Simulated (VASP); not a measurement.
**MoS2: interstitial H from one void to a neighbouring one**

Aim: the barrier for one hop in MoS2: interstitial H from one void to a neighbouring one. The start is a cell from a database of measured crystal structures.

Calculated with VASP 6.6.1; LDA, no spin polarisation; plane waves and PAW (Mo, S), in the first sound run; inputs show where later runs differ.

The database entry behind the starting cell differs from later determinations by our own check (about 0.3 % long), so it need not match the best structure at ambient conditions.

## (1) The host crystal

The structure is hexagonal, space group P6_3/mmc (No. 194). Conventional cell: a = 3.169 Å, b = 3.169 Å, c = 12.324 Å, α = 90.00°, β = 90.00°, γ = 120.00°. Nearest to Mo lie 6 S at 2.41 Å. S has 3 Mo at 2.41 Å nearest. Farther neighbours and most contacts between anions are not listed.

As a file:

```cif
data_structure
_symmetry_space_group_name_H-M 'P6_3/mmc'
_symmetry_Int_Tables_number 194
_cell_length_a 3.1690
_cell_length_b 3.1690
_cell_length_c 12.3240
_cell_angle_alpha 90.000
_cell_angle_beta 90.000
_cell_angle_gamma 120.000
_cell_volume 107.18
loop_
_atom_site_label
_atom_site_type_symbol
_atom_site_symmetry_multiplicity
_atom_site_Wyckoff_symbol
_atom_site_fract_x
_atom_site_fract_y
_atom_site_fract_z
_atom_site_occupancy
Mo1 Mo 2 c 0.66667 0.33333 0.75000 1
S1 S 4 f 0.66667 0.33333 0.37700 1
```

## (2) Relax the host

The later steps need the crystal at this functional's own lattice; a raised cutoff keeps the stress reliable while the cell changes.

Input file INCAR:

```
SYSTEM = MoS2
PREC = Accurate
ENCUT = 350
EDIFF = 1E-06
NELM = 120
ISMEAR = 0
SIGMA = 0.1
LREAL = .FALSE.
ALGO = Normal
GGA = CA
NBANDS = 24
LASPH = .TRUE.
LORBIT = 11
LWAVE = .FALSE.
LCHARG = .FALSE.
KPAR = 3
IBRION = 2
NSW = 40
ISIF = 3
EDIFFG = -0.02
POTIM = 0.4
```

Input file POSCAR:

```
MoS2
1.0
    3.1690000000      0.0000000000      0.0000000000
   -1.5845000000      2.7444345046      0.0000000000
    0.0000000000      0.0000000000     12.3240000000
Mo S
2 4
Direct
    0.6666666667      0.3333333333      0.7500000000
    0.3333333333      0.6666666667      0.2500000000
    0.6666666667      0.3333333333      0.3770000000
    0.3333333333      0.6666666667      0.8770000000
    0.6666666667      0.3333333333      0.1230000000
    0.3333333333      0.6666666667      0.6230000000
```

Input file KPOINTS:

```
Automatic mesh
0
Gamma
7 7 2
0 0 0
```

Potentials, in the order of the species: Mo and S (LDA family, release 64).

Started as:

```console
$ mpirun -np 3 vasp_std
```

Output:

```text
[banner, memory and clock lines left out]
running    3 mpi-ranks, on    1 nodes
 distrk:  each k-point on    1 cores,    3 groups
 distr:  one band on    1 cores,    1 groups

 POSCAR found type information on POSCAR MoS
 POSCAR found :  2 types and       6 ions
 LDA part: xc-table for (Slater(with rela. corr.)+CA(PZ))
 , standard interpolation
 POSCAR, INCAR and KPOINTS ok, starting setup
 FFT: planning ... GRIDC
 FFT: planning ... GRID_SOFT
 FFT: planning ... GRID
 WAVECAR not read
 entering main loop
       N       E                     dE             d eps       ncg     rms          rms(c)
DAV:   1     0.137364360434E+03    0.13736E+03   -0.12982E+04   768   0.965E+02
DAV:   2    -0.413627516765E+02   -0.17873E+03   -0.17135E+03  1072   0.217E+02
DAV:   3    -0.517601638079E+02   -0.10397E+02   -0.10327E+02  1024   0.546E+01
DAV:   4    -0.519625647508E+02   -0.20240E+00   -0.20207E+00  1008   0.817E+00
DAV:   5    -0.519673710734E+02   -0.48063E-02   -0.48047E-02  1024   0.114E+00    0.356E+01
DAV:   6    -0.497359893061E+02    0.22314E+01   -0.16511E+01   928   0.200E+01    0.131E+01
DAV:   7    -0.493619302421E+02    0.37406E+00   -0.89483E+00   936   0.169E+01    0.961E+00
DAV:   8    -0.489123746983E+02    0.44956E+00   -0.13409E+00   984   0.670E+00    0.239E+00
DAV:   9    -0.489137933069E+02   -0.14186E-02   -0.16537E-01  1088   0.212E+00    0.675E-01
DAV:  10    -0.489091910493E+02    0.46023E-02   -0.27730E-02  1032   0.936E-01    0.271E-01
DAV:  11    -0.489089933113E+02    0.19774E-03   -0.29473E-03  1064   0.332E-01    0.797E-02
DAV:  12    -0.489089527321E+02    0.40579E-04   -0.37103E-04   992   0.123E-01    0.400E-02
DAV:  13    -0.489089518732E+02    0.85889E-06   -0.22601E-05  1008   0.324E-02    0.245E-02
DAV:  14    -0.489089525976E+02   -0.72437E-06   -0.42056E-06   976   0.101E-02
   1 F= -.48908953E+02 E0= -.48908953E+02  d E =-.489090E+02
 curvature:   0.00 expect dE= 0.000E+00 dE for cont linesearch  0.000E+00
 trial: gam= 0.00000 g(F)=  0.285E-01 g(S)=  0.267E+00 ort = 0.000E+00 (trialstep = 0.100E+01)
 search vector abs. value=  0.296E+00
 bond charge predicted
       N       E                     dE             d eps       ncg     rms          rms(c)
DAV:   1    -0.492695078816E+02   -0.36056E+00   -0.14910E+01   784   0.223E+01    0.974E+00
DAV:   2    -0.489366395201E+02    0.33287E+00   -0.70127E-01   776   0.445E+00    0.491E+00
DAV:   3    -0.488308368789E+02    0.10580E+00   -0.29252E-01   784   0.266E+00    0.928E-01
DAV:   4    -0.488289180509E+02    0.19188E-02   -0.15761E-02  1024   0.832E-01    0.900E-01
DAV:   5    -0.488275362902E+02    0.13818E-02   -0.48948E-03   952   0.429E-01    0.285E-01
DAV:   6    -0.488274236398E+02    0.11265E-03   -0.59076E-04   992   0.128E-01    0.599E-02
DAV:   7    -0.488274073013E+02    0.16339E-04   -0.11640E-04   888   0.553E-02    0.285E-02
DAV:   8    -0.488274066324E+02    0.66887E-06   -0.11874E-05   952   0.204E-02    0.234E-02
DAV:   9    -0.488274054733E+02    0.11591E-05   -0.37162E-06   768   0.934E-03    0.110E-02
DAV:  10    -0.488274053213E+02    0.15199E-06   -0.56067E-07   496   0.391E-03
   2 F= -.48827405E+02 E0= -.48827405E+02  d E =0.815473E-01
[... from here on, the cycles between the ionic steps are left out ...]
   3 F= -.48970311E+02 E0= -.48970311E+02  d E =-.613581E-01
   4 F= -.48970315E+02 E0= -.48970315E+02  d E =-.613625E-01
   5 F= -.48976500E+02 E0= -.48976500E+02  d E =-.618535E-02
   6 F= -.48976690E+02 E0= -.48976690E+02  d E =-.637504E-02
   7 F= -.48977334E+02 E0= -.48977334E+02  d E =-.644020E-03
   8 F= -.48978604E+02 E0= -.48978604E+02  d E =-.191400E-02
   9 F= -.48978208E+02 E0= -.48978208E+02  d E =-.151784E-02
  10 F= -.48978929E+02 E0= -.48978929E+02  d E =-.223929E-02
  11 F= -.48979091E+02 E0= -.48979091E+02  d E =-.161578E-03
  12 F= -.48979543E+02 E0= -.48979543E+02  d E =-.613757E-03
  13 F= -.48980296E+02 E0= -.48980296E+02  d E =-.136704E-02
  14 F= -.48981175E+02 E0= -.48981175E+02  d E =-.224582E-02
  15 F= -.48980176E+02 E0= -.48980176E+02  d E =-.124646E-02
 curvature:  16.72 expect dE= 0.460E-01 dE for cont linesearch  0.518E-02
 ZBRENT: bracketing found
 ZBRENT: interpolating
 opt :   0.7715  next Energy=   -48.981304 (dE=-0.237E-02)
 bond charge predicted
       N       E                     dE             d eps       ncg     rms          rms(c)
DAV:   1    -0.489880860133E+02   -0.79091E-02   -0.72236E-01   768   0.409E+00    0.812E-01
DAV:   2    -0.489834120841E+02    0.46739E-02   -0.42382E-02   768   0.131E+00    0.477E-01
DAV:   3    -0.489820800375E+02    0.13320E-02   -0.18493E-03  1032   0.295E-01    0.256E-01
DAV:   4    -0.489812910720E+02    0.78897E-03   -0.34209E-03   792   0.265E-01    0.107E-01
DAV:   5    -0.489812859307E+02    0.51414E-05   -0.25020E-04   816   0.970E-02    0.375E-02
DAV:   6    -0.489812792010E+02    0.67296E-05   -0.40261E-05  1032   0.342E-02    0.158E-02
DAV:   7    -0.489812785651E+02    0.63588E-06   -0.46136E-06   864   0.126E-02
  16 F= -.48981279E+02 E0= -.48981279E+02  d E =-.234912E-02
 curvature:  -0.42 expect dE=-0.109E-03 dE for cont linesearch -0.371E-06
 trial: gam= 0.03405 g(F)=  0.365E-04 g(S)=  0.225E-03 ort =-0.222E-03 (trialstep = 0.176E+00)
 search vector abs. value=  0.310E-03
 reached required accuracy - stopping structural energy minimisation
```

Elapsed: 43 s, on 3 MPI ranks of Intel Xeon 6975P-C (Granite Rapids), shared host; peak memory 0.51 GiB; 2.1 min of CPU time.

Lines that name or quote the potential files are left out of all logs, and their timing lines are given in words.

From OUTCAR (step 2):

```text
ion  position               nearest neighbor table
   1  0.667  0.333  0.750-   4 2.41   6 2.41   4 2.41   6 2.41   4 2.41   6 2.41
   2  0.333  0.667  0.250-   3 2.41   5 2.41   3 2.41   5 2.41   3 2.41   5 2.41
   3  0.667  0.333  0.377-   2 2.41   2 2.41   2 2.41
   4  0.333  0.667  0.877-   1 2.41   1 2.41   1 2.41
   5  0.667  0.333  0.123-   2 2.41   2 2.41   2 2.41
   6  0.333  0.667  0.623-   1 2.41   1 2.41   1 2.41

  LATTYP: Found a hexagonal cell.
 ALAT       =     3.1690000000
 C/A-ratio  =     3.8889239508

 Subroutine GETGRP returns: Found 24 space group operations
 (whereof 12 operations were pure point group operations)

The static configuration has the point symmetry D_3d.
 The point group associated with its full space group is D_6h.

 Found     16 irreducible k-points:

   k-points           NKPTS =     16   k-points in BZ     NKDIM =     16   number of bands    NBANDS=     24

   dimension x,y,z NGX =    20 NGY =   20 NGZ =   80
   dimension x,y,z NGXF=    40 NGYF=   40 NGZF=  160

   ENCUT  =  350.0 eV  25.72 Ry    5.07 a.u.   4.83  4.83 18.80*2*pi/ulx,y,z

   NELECT =      36.0000    total number of electrons

 k-points in reciprocal lattice and weights: Automatic mesh
   0.00000000  0.00000000  0.00000000       0.010
   0.14285714  0.00000000  0.00000000       0.061
   0.28571429  0.00000000  0.00000000       0.061
   0.42857143 -0.00000000  0.00000000       0.061
   0.14285714  0.14285714  0.00000000       0.061
   0.28571429  0.14285714  0.00000000       0.122
   0.42857143  0.14285714  0.00000000       0.061
   0.28571429  0.28571429  0.00000000       0.061
   0.00000000  0.00000000  0.50000000       0.010
[...]
0.42857143  0.14285714  0.50000000       0.061
   0.28571429  0.28571429  0.50000000       0.061

 average (electrostatic) potential at core
       1 -37.8564       2 -37.8564       3 -86.1111       4 -86.1111       5 -86.1111
       6 -86.1111

 E-fermi :   6.7474

 k-point     1 :       0.0000    0.0000    0.0000
  band No.  band energies     occupation
    ...
     14       4.1383      2.00000
     15       4.1383      2.00000
     16       4.9199      2.00000
     17       5.2531      2.00000
     18       6.3255      2.00000
     19       8.4889      0.00000
     20       8.4889      0.00000
     21       8.5270      0.00000
     22       8.5270      0.00000
     23       8.6452      0.00000
    ...

 k-point     2 :       0.1429    0.0000    0.0000
  band No.  band energies     occupation
    ...
     14       3.6863      2.00000
     15       4.2184      2.00000
     16       4.9497      2.00000
     17       5.3135      2.00000
     18       5.6769      2.00000
     19       7.9910      0.00000
     20       8.2232      0.00000
     21       8.2867      0.00000
     22       8.4512      0.00000
     23       8.4574      0.00000
    ...

 k-point     3 :       0.2857    0.0000    0.0000
  band No.  band energies     occupation
    ...
     14       3.9862      2.00000
     15       4.0958      2.00000
     16       4.4503      2.00000
     17       4.4896      2.00000
     18       4.6908      2.00000
     19       7.4783      0.00000
     20       7.8420      0.00000
     21       8.0997      0.00000
     22       8.4300      0.00000
     23       8.5537      0.00000
    ...

  Total       -0.1118315     -0.1118315      0.0999577     -0.0000000      0.0000000      0.0000000
  in kB       -1.7582157     -1.7582157      1.5715356     -0.0000000      0.0000000      0.0000000
  external PRESSURE =      -0.6482986 kB  Pullay stress =       0.0000000 kB

  energy-cutoff  :      350.00
  volume of cell :      101.91
      direct lattice vectors                 reciprocal lattice vectors
     3.125292228 -0.000000000 -0.000000000     0.319970079  0.184734811  0.000000000
    -1.562646114  2.706582464  0.000000000     0.000000000  0.369469622 -0.000000000
    -0.000000000  0.000000000 12.047328975     0.000000000 -0.000000000  0.083005951

 POSITION                                       TOTAL-FORCE (eV/Angst)
 -----------------------------------------------------------------------------------
      1.56265      0.90219      9.03550        -0.000000     -0.000000      0.000000
     -0.00000      1.80439      3.01183         0.000000     -0.000000      0.000000
      1.56265      0.90219      4.56792         0.000000     -0.000000      0.015372
     -0.00000      1.80439     10.59158        -0.000000      0.000000      0.015372
      1.56265      0.90219      1.45574         0.000000     -0.000000     -0.015372
     -0.00000      1.80439      7.47941        -0.000000      0.000000     -0.015372
 -----------------------------------------------------------------------------------
    total drift:                               -0.000000      0.000000     -0.000000

  FREE ENERGIE OF THE ION-ELECTRON SYSTEM (eV)
  ---------------------------------------------------
  free  energy   TOTEN  =       -48.9812785651 eV

  energy  without entropy=      -48.9812785651  energy(sigma->0) =      -48.98127857

 reached required accuracy - stopping structural energy minimisation

 total charge
# of ion       s       p       d       tot
------------------------------------------
    1        0.436   0.641   4.494   5.572
    2        0.436   0.641   4.494   5.572
    3        1.364   2.333   0.000   3.698
    4        1.364   2.333   0.000   3.698
    5        1.364   2.333   0.000   3.698
    6        1.364   2.333   0.000   3.698
--------------------------------------------------
tot          6.330  10.616   8.988  25.933

[... 3 further parts left out ...]
```

This run has no spin polarisation, so a moment on Mo, if there is one, isn't seen. The gap is read on the k-mesh alone, so it is an upper bound where the band edges lie off the mesh. The data set Mo keeps the semicore shell frozen, which is cheaper and a little less accurate. The run keeps the 24 symmetry operations of its start, so it cannot find a distortion of lower symmetry.

Step by step:

| step | energy less that of the first step (eV) | largest force (eV/Å) | pressure (GPa) | volume (Å³) |
| --- | --- | --- | --- | --- |
| 1 | 0.0000 | 0.4295 | -5.55 | 107.18 |
| 2 | 0.0815 | 1.2323 | 9.17 | 99.68 |
| 3 | -0.0614 | 0.1816 | -0.30 | 104.11 |
| 4 | -0.0614 | 0.1948 | -0.18 | 104.05 |
| 5 | -0.0675 | 0.0757 | -0.05 | 103.53 |
| 6 | -0.0677 | 0.0514 | -0.02 | 103.42 |
| 7 | -0.0684 | 0.0339 | -0.15 | 103.36 |
| 8 | -0.0697 | 0.0179 | -0.53 | 103.20 |
| 9 | -0.0693 | 0.1208 | -1.26 | 102.86 |
| 10 | -0.0700 | 0.0565 | -0.81 | 103.07 |
| 11 | -0.0701 | 0.0542 | -0.79 | 103.03 |
| 12 | -0.0706 | 0.0467 | -0.72 | 102.90 |
| 13 | -0.0713 | 0.0318 | -0.56 | 102.66 |
| 14 | -0.0722 | 0.0014 | -0.25 | 102.17 |
| 15 | -0.0712 | 0.0577 | 0.40 | 101.19 |
| 16 | -0.0723 | 0.0154 | -0.06 | 101.91 |

```csv
"conventional cell, symmetrised",before,after,change
a (Å),3.169,3.125,-1.4 %
b (Å),3.169,3.125,-1.4 %
c (Å),12.324,12.047,-2.2 %
volume (Å³/atom),17.86,16.98,-4.9 %
```

The atoms that moved most (Å, as changes of fractional coordinates times the final cell):

```csv
atom,dx,dy,dz,length
S4,0.000,0.000,0.026,0.026
S3,0.000,0.000,0.026,0.026
S6,0.000,0.000,-0.026,0.026
S5,0.000,0.000,-0.026,0.026
```

Final coordinates:

```xyz
6
Lattice="3.1253 0.0000 0.0000 -1.5626 2.7066 0.0000 0.0000 0.0000 12.0473" Properties=species:S:1:pos:R:3 pbc="T T T"
Mo    1.5626    0.9022    9.0355
Mo    0.0000    1.8044    3.0118
S     1.5626    0.9022    4.5679
S     0.0000    1.8044   10.5916
S     1.5626    0.9022    1.4557
S     0.0000    1.8044    7.4794
```

This step gave:

- electronic cycles: 118
- electrons: 36
- free energy (TOTEN): -48.98 eV
- Fermi energy: 6.747 eV
- labelled metallic, from the levels on this mesh: no
- gap on the k-mesh: 0.8740 eV
- least direct gap on the k-mesh: 2.113 eV

The run ended after 16 ionic steps, 0.072 eV below its first step, once forces and stress met EDIFFG = -0.02.

(Continued in part 2 of 4.)

[Lines on the potential files, build, host, timing and source positions are cut from VASP's logs without a mark.]

[Logs are printed without paths, hosts, clocks, repeated set-up lines and the standing remarks that a program may print on its own settings, such as how far it seeks lower states.]

[Hosts, paths, dates, database ids (printed as entryN), source tags and the programs' standing remarks are cut or masked in the printed files.]

[Runs that stopped without an error message from VASP are left out.]
